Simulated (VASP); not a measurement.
Set up this calculation in VASP 6.6.1, as the native input.

```yaml
Task: single point
Functional: PBE
Potentials_or_basis: VASP PAW PBE potentials, release 64 (K_sv, La, Pt)
Cutoff: 520 eV
k_mesh: 4 × 4 × 2
Occupations: fermi-dirac, width 0.05 eV
Spin: no spin polarisation
Dipole_correction: no
Further_INCAR_settings: ALGO = Normal; EDIFF = 1e-07; NBANDS = 28
```

The structure of KLaPt2 lies in POSCAR:

```
KLaPt2
1.0
    3.8940244000     -0.0000002900     -0.0000001000
   -1.9470119500      3.3723242000      0.0000000500
   -1.9470119500      1.1241081600      6.5637090500
K La Pt
1 1 2
Direct
    0.0017187812      0.0021264761      0.0000994864
    0.5009882389      0.5032117578      0.4999820985
    0.2408926801      0.7560392945      0.7211000595
    0.7580591420      0.2412477336      0.2788927800
```

The cell was built by a generator and needn't be a form met in nature.

These files were run (other wordings do the same):

INCAR

```
SYSTEM = KLaPt2
ALGO     = Normal         ! electronic algorithm
EDIFF    = 1E-7           ! SCF threshold, eV
ENCUT    = 520            ! plane-wave cutoff, eV
GGA      = PE             ! functional
ISIF     = 2              ! what is computed and relaxed
ISMEAR   = -1             ! smearing method
LASPH    = .TRUE.         ! aspherical terms in the spheres
LCHARG   = .FALSE.        ! write CHGCAR
LREAL    = .FALSE.        ! projectors in reciprocal space
LWAVE    = .FALSE.        ! write WAVECAR
NBANDS   = 28             ! bands
NELM     = 80             ! most SCF steps
PREC     = Accurate       ! precision mode
SIGMA    = 0.05           ! smearing width, eV
```

KPOINTS

```
k-points
0
G
  4 4 2
  0 0 0
```

Potentials or basis: VASP PAW PBE potentials, release 64 (K_sv, La, Pt).

Command:

```sh
$ cat potpaw_PBE.64/K_sv/POTCAR potpaw_PBE.64/La/POTCAR potpaw_PBE.64/Pt/POTCAR > POTCAR
$ mpirun -np 1 vasp_std > vasp.out
```

Results of the run:

| Property | Result |
| --- | --- |
| Pressure | 27.6 GPa |
| Largest force | 1.534 eV/Å |
| Band gap on the k mesh | 0.35 eV, indirect (least direct gap 0.46 eV) |

Caveat: the k mesh is coarse (spacing up to 0.48 Å⁻¹), so the values aren't converged; so large a pressure means that the cell lies far from this level's equilibrium, or that cutoff or potentials fall short; spin-orbit coupling is left out, which moves the levels of the heavy elements; forces of over 1 eV/Å show positions far from the minimum, so gaps and moduli don't describe the material at rest.

It took 86 s on 1 thread of Intel(R) Xeon(R) Platinum 8488C (Sapphire Rapids) (shared host), peak memory 0.24 GiB.
